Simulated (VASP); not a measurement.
PbI₂ (space group P-3m1): the measured cell of entry 9009114 of the Crystallography Open Database is

Space group P-3m1 (No. 164); a = 4.555 Å, b = 4.555 Å, c = 6.977 Å, α = 90.00°, β = 90.00°, γ = 120.00°

| atom | site | symmetry | x | y | z |
|---|---|---|---|---|---|
| Pb | 1a | -3m. | 0.0000 | 0.0000 | 0.0000 |
| I | 2d | 3m. | 0.3333 | 0.6667 | 0.2650 |

All values below come from SCAN meta-GGA, VASP's PBE PAW potentials (set 64) (plane waves; VASP). Numerical set-up: 400 eV cut-off, 6×6×4 Γ-centred mesh, tetrahedra with Blöchl corrections, potentials Pb_d I.

The calculation is for a static lattice at zero pressure; the measurement, whose temperature isn't given here, holds thermal and zero-point expansion. The entry's conditions were not checked, so it may have been measured under pressure.

Problem. How far does the relaxed conventional cell lie from the measured one?

Solution. 
|  | measured | computed | difference |
|---|---|---|---|
| a (Å) | 4.555 | 4.599 | +1.0 % |
| c (Å) | 6.977 | 7.132 | +2.2 % |
| V (Å³/atom) | 41.79 | 43.54 | +4.2 % |

The structure comes from a measured PbI2 entry (P-3m1) of the Crystallography Open Database, whose conditions weren't checked. It was relaxed first. Symmetry was kept, so distortions that lower it aren't found.
